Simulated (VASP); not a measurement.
# Os in VASP: single point with PBE

Aim: the single point of Os with PBE.

Program: VASP 6.6.1. These are calculated values, not measurements. Logs are shortened: lines on timing, memory, paths and dates and some standing lists are left out, and cuts for length are marked.

## 1. The cell of the first run

The cell holds a slab with vacuum, 1 atom: a = 2.740 Å, b = 2.740 Å, c = 14.000 Å, α = 90.00°, β = 90.00°, γ = 90.00°.

## 2. Single point, PBE, collinear spin, ferromagnetic start

Contents of INCAR:

```
  PREC = Accurate
  ENCUT = 520
  EDIFF = 1E-6
  ISMEAR = -1
  SIGMA = 0.05
  LREAL = False
  LASPH = True
  NELM = 150
  ALGO = Normal
  ISIF = 2
  LWAVE = False
  LCHARG = False
  ISPIN = 2
  MAGMOM = 0.71
  LORBIT = 11
  LMAXMIX = 4
  GGA = PE
  NBANDS = 14
```

Contents of KPOINTS:

```
regular mesh
0
Gamma
  20 20 1
```

Contents of POSCAR:

```
Os
1.0
    2.7400000000      0.0000000000      0.0000000000
    0.0000000000      2.7400000000      0.0000000000
    0.0000000000      0.0000000000     14.0000000000
Os
1
Direct
    0.0000000000      0.0000000000      0.5000000000
```

Potentials or basis: VASP PAW PBE potentials, release 64 (Os).

Launch:

```sh
cat potpaw_PBE.64/Os/POTCAR > POTCAR
mpirun -np 1 vasp_std > vasp.out
```

OUTCAR:

```text
PREC = Accurate
   ENCUT = 520
   EDIFF = 1E-6
   ISMEAR = -1
   LREAL = False
   LASPH = True
   NELM = 150
   ISIF = 2
   ISPIN = 2
   LORBIT = 11
   GGA = PE

 ion  position               nearest neighbor table
   1  0.000  0.000  0.500-

  LATTYP: Found a simple tetragonal cell.
 ALAT       =     2.7400000000
 C/A-ratio  =     5.1094890511

  Lattice vectors:

 A1 = (   2.7400000000,   0.0000000000,   0.0000000000)
 A2 = (   0.0000000000,   2.7400000000,   0.0000000000)
 A3 = (   0.0000000000,   0.0000000000,  14.0000000000)

Analysis of symmetry for initial positions (statically):
=====================================================================
 Subroutine PRICEL returns:
 Original cell was already a primitive cell.

 Routine SETGRP: Setting up the symmetry group for a
 simple tetragonal supercell.

 Subroutine GETGRP returns: Found 16 space group operations
 (whereof 16 operations were pure point group operations)
 out of a pool of 16 trial point group operations.

The static configuration has the point symmetry D_4h.

Analysis of symmetry for dynamics (positions and initial velocities):
=====================================================================
 Subroutine PRICEL returns:
 Original cell was already a primitive cell.

 Routine SETGRP: Setting up the symmetry group for a
 simple tetragonal supercell.

 Subroutine GETGRP returns: Found 16 space group operations
 (whereof 16 operations were pure point group operations)
 out of a pool of 16 trial point group operations.

The dynamic configuration has the point symmetry D_4h.

Analysis of structural, dynamic, and magnetic symmetry:
=====================================================================
 Subroutine PRICEL returns:
 Original cell was already a primitive cell.

 Routine SETGRP: Setting up the symmetry group for a
 simple tetragonal supercell.

 Subroutine GETGRP returns: Found 16 space group operations
 (whereof 16 operations were pure point group operations)
 out of a pool of 16 trial point group operations.

The overall configuration has the point symmetry D_4h.

 Subroutine INISYM returns: Found 16 space group operations
 (whereof 16 operations are pure point group operations),
 and found     1 'primitive' translations

----------------------------------------------------------------------------------------

                                     Primitive cell

  volume of cell :     105.1064

  direct lattice vectors                    reciprocal lattice vectors
     2.740000000  0.000000000  0.000000000     0.364963504  0.000000000  0.000000000
     0.000000000  2.740000000  0.000000000     0.000000000  0.364963504  0.000000000
     0.000000000  0.000000000 14.000000000     0.000000000  0.000000000  0.071428571

  length of vectors
     2.740000000  2.740000000 14.000000000     0.364963504  0.364963504  0.071428571

  position of ions in fractional coordinates (direct lattice)
     0.000000000  0.000000000  0.500000000

  ion indices of the primitive-cell ions
   primitive index   ion index
                 1           1

----------------------------------------------------------------------------------------

 KPOINTS: regular mesh

Automatic generation of k-mesh.
 Grid dimensions read from file:
 generate k-points for:   20   20    1

 Generating k-lattice:

  Cartesian coordinates                     Fractional coordinates (reciprocal lattice)
     0.018248175  0.000000000  0.000000000     0.050000000  0.000000000  0.000000000
     0.000000000  0.018248175  0.000000000     0.000000000  0.050000000  0.000000000
     0.000000000  0.000000000  0.071428571     0.000000000  0.000000000  1.000000000

  Length of vectors
     0.018248175  0.018248175  0.071428571

  Shift w.r.t. Gamma in fractional coordinates (k-lattice)
     0.000000000  0.000000000  0.000000000

 Subroutine IBZKPT returns following result:
 ===========================================

 Found     66 irreducible k-points:

 Following reciprocal coordinates:
            Coordinates               Weight
  0.000000  0.000000  0.000000      1.000000
  0.050000  0.000000  0.000000      4.000000
  0.100000  0.000000  0.000000      4.000000
  0.150000  0.000000  0.000000      4.000000
  0.200000  0.000000  0.000000      4.000000
  0.250000  0.000000  0.000000      4.000000
[... 16 lines left out ...]
  0.150000  0.100000  0.000000      8.000000
  0.200000  0.100000  0.000000      8.000000
 [... further k-points ...]
   k-points           NKPTS =     66   k-points in BZ     NKDIM =     66   number of bands    NBANDS=     14
   number of dos      NEDOS =    301   number of ions     NIONS =      1
   total plane-waves  NPLWV =  43200
   dimension x,y,z NGX =    20 NGY =   20 NGZ =  108
   dimension x,y,z NGXF=    40 NGYF=   40 NGZF=  216
   ions per type =               1
   NGX,Y,Z   is equivalent  to a cutoff of  12.13, 12.13, 12.82 a.u.
   NGXF,Y,Z  is equivalent  to a cutoff of  24.27, 24.27, 25.65 a.u.
 SYSTEM =  unknown system
   PREC   = accura    normal or accurate (medium, high low for compatibility)
   ISTART =      0    job   : 0-new  1-cont  2-samecut
   ICHARG =      2    charge: 1-file 2-atom 10-const
   ISPIN  =      2    spin polarized calculation?
   LNONCOLLINEAR =      F non collinear calculations
   LSORBIT =      F    spin-orbit coupling
   LASPH  =      T    aspherical Exc in radial PAW
   ENCUT  =  520.0 eV  38.22 Ry    6.18 a.u.   5.09  5.09 26.03*2*pi/ulx,y,z
   NELM   =    150;   NELMIN=  2; NELMDL= -5     # of ELM steps
   EDIFF  = 0.1E-05   stopping-criterion for ELM
   LREAL  =      F    real-space projection
   EDIFFG = 0.1E-04   stopping-criterion for IOM
   NSW    =      0    number of steps for IOM
   IBRION =     -1    ionic relax: 0-MD 1-quasi-New 2-CG
   NFREE  =      0    steps in history (QN), initial steepest desc. (CG)
   ISIF   =      2    stress and relaxation
   ISYM   =      2    0-nonsym 1-usesym 2-fastsym
   POTIM  = 0.5000    time-step for ionic-motion
   TEBEG  =    0.0;   TEEND  =   0.0 temperature during run
   PSTRESS=    0.0 pullay stress
   NELECT =       8.0000    total number of electrons
   NUPDOWN=      -1.0000    fix difference up-down
   EMIN   =  10.00;   EMAX   =-10.00  energy-range for DOS
   EFERMI =   0.00;   METHOD = LEGACY
   ISMEAR =    -1;   SIGMA  =   0.05  broadening in eV -4-tet -1-fermi 0-gaus
   EFERMI_NEDOS =   21; number of points for ismear=-14 and -15
   IALGO  =     38    algorithm
   IMIX   =      4    mixing-type and parameters
     AMIX     =   0.40;   BMIX     =  1.00
     AMIX_MAG =   1.60;   BMIX_MAG =  1.00
  volume/ion in A,a.u.               =     105.11       709.29
  Fermi-wavevector in a.u.,A,eV,Ry     =   0.693791  1.311074  6.549103  0.481345
  Thomas-Fermi vector in A             =   1.776103
   LORBIT       =     11    0 simple, 1 ext, 2 COOP (PROOUT), +10 PAW based schemes
   GGA     = PE    functional components
   LHFCALC =     F    Hartree Fock is set to
   AEXX    =    0.0000 exact exchange contribution
   IVDW    =     0    specifies the selected vdW correction
   LEPSILON=     F    determine dielectric tensor
   LRPA    =     F    only Hartree local field effects (RPA)
 spin polarized calculation
  energy-cutoff  :      520.00
  volume of cell :      105.11
 maximum number of plane-waves:      2855
   NGX = 11   NGY = 11   NGZ = 53

 number of electron       8.0000001 magnetization       1.1169095

 Free energy of the ion-electron system (eV)
  ---------------------------------------------------
  ext. energy  EPLUGINS =         0.00000000
  ---------------------------------------------------
  free energy    TOTEN  =        -7.47040076 eV

  energy without entropy =       -7.45231404  energy(sigma->0) =       -7.46135740

 E-fermi :  -3.5721     XC(G=0):  -3.3770

 val. band max:       -3.5759563397   @ k =   0.5000   0.1500   0.0000
 cond. band min:      -3.5709474401   @ k =   0.5000   0.0000   0.0000
 fundamental gap:      0.0050088995
 Fermi energy:        -3.5720951479

 spin component 1

 k-point     1 :       0.0000    0.0000    0.0000
  band No.  band energies     occupation
      1      -9.6250      1.00000
      2      -7.6936      1.00000
      3      -5.6890      1.00000
      4      -3.0983      0.00008
      5      -3.0983      0.00008
      6      -2.3006      0.00000
      7      -2.0260      0.00000
      8       1.6299      0.00000
      9       2.6054      0.00000
     10       3.3203      0.00000
     11       6.0920      0.00000
     12       7.1165      0.00000
     13      11.1369      0.00000
     14      12.5762      0.00000
[... 375 lines left out ...]
 k-point    24 :       0.2000    0.1000    0.0000
  band No.  band energies     occupation
      1      -8.2922      1.00000
      2      -6.6035      1.00000
      3      -5.2780      1.00000
      4      -4.8159      1.00000
      5      -3.4312      0.05635
      6      -3.1343      0.00016
      7      -0.1669      0.00000
      8       2.5779      0.00000
      9       3.7543      0.00000
     10       4.2440      0.00000
     11       7.2607      0.00000
     12       7.9019      0.00000
     13       8.6843      0.00000
     14      12.2112      0.00000

 [... further k-points ...]

 spin component 2

 k-point     1 :       0.0000    0.0000    0.0000
  band No.  band energies     occupation
      1      -9.3757      1.00000
      2      -7.3473      1.00000
      3      -4.5035      1.00000
      4      -2.4442      0.00000
      5      -2.4442      0.00000
      6      -1.9276      0.00000
      7      -1.3901      0.00000
      8       1.6990      0.00000
      9       2.6345      0.00000
     10       3.4351      0.00000
     11       6.1422      0.00000
     12       7.2612      0.00000
     13      11.2195      0.00000
     14      12.7073      0.00000
[... 375 lines left out ...]
 k-point    24 :       0.2000    0.1000    0.0000
  band No.  band energies     occupation
      1      -8.0306      1.00000
      2      -6.2668      1.00000
      3      -4.2726      1.00000
      4      -4.0428      0.99992
      5      -2.7963      0.00000
      6      -2.5390      0.00000
      7       0.3029      0.00000
      8       2.6502      0.00000
      9       3.8098      0.00000
     10       4.3480      0.00000
     11       7.3321      0.00000
     12       8.0381      0.00000
     13       8.9940      0.00000
     14      12.3573      0.00000

 [... further k-points ...]

------------------------ aborting loop because EDIFF is reached ----------------------------------------

  FORCE on cell =-STRESS in cart. coord.  units (eV):
  Direction    XX          YY          ZZ          XY          YZ          ZX
  --------------------------------------------------------------------------------------
  -------------------------------------------------------------------------------------
  Total       -6.8655295     -6.8655295     -0.0141852      0.0000000      0.0000000      0.0000000
  in kB     -104.6539094   -104.6539094     -0.2162303      0.0000000      0.0000000      0.0000000
  external PRESSURE =     -69.8413497 kB  Pullay stress =       0.0000000 kB

 VOLUME and BASIS-vectors are now :
 -----------------------------------------------------------------------------
  energy-cutoff  :      520.00
  volume of cell :      105.11
      direct lattice vectors                 reciprocal lattice vectors
     2.740000000  0.000000000  0.000000000     0.364963504  0.000000000  0.000000000
     0.000000000  2.740000000  0.000000000     0.000000000  0.364963504  0.000000000
     0.000000000  0.000000000 14.000000000     0.000000000  0.000000000  0.071428571

 POSITION                                       TOTAL-FORCE (eV/Angst)
 -----------------------------------------------------------------------------------
      0.00000      0.00000      7.00000         0.000000      0.000000      0.000000
 -----------------------------------------------------------------------------------
    total drift:                               -0.000000      0.000000      0.000000

  FREE ENERGIE OF THE ION-ELECTRON SYSTEM (eV)
  ---------------------------------------------------
  free  energy   TOTEN  =        -7.4704007604 eV

  energy  without entropy=       -7.4523140386  energy(sigma->0) =       -7.46135740

 total charge

# of ion       s       p       d       tot
------------------------------------------
    1        0.610   0.260   5.737   6.607

 magnetization (x)

# of ion       s       p       d       tot
------------------------------------------
    1        0.075   0.007   0.925   1.007
```

Run time: 2.3 min. Hardware: 1 thread of Intel Xeon Platinum 8488C (Sapphire Rapids), shared host; peak memory 0.32 GiB.

Results:

| Quantity | Value |
| --- | --- |
| Free energy | -7.4704 eV |
| Net moment | 1.12 μB per cell |
| Site moments | Os +1.01 μB |
| Valence electrons inside the program's atomic spheres | Os 6.61 |

Caveat: spin-orbit coupling is left out, which moves the levels of the heavy elements.
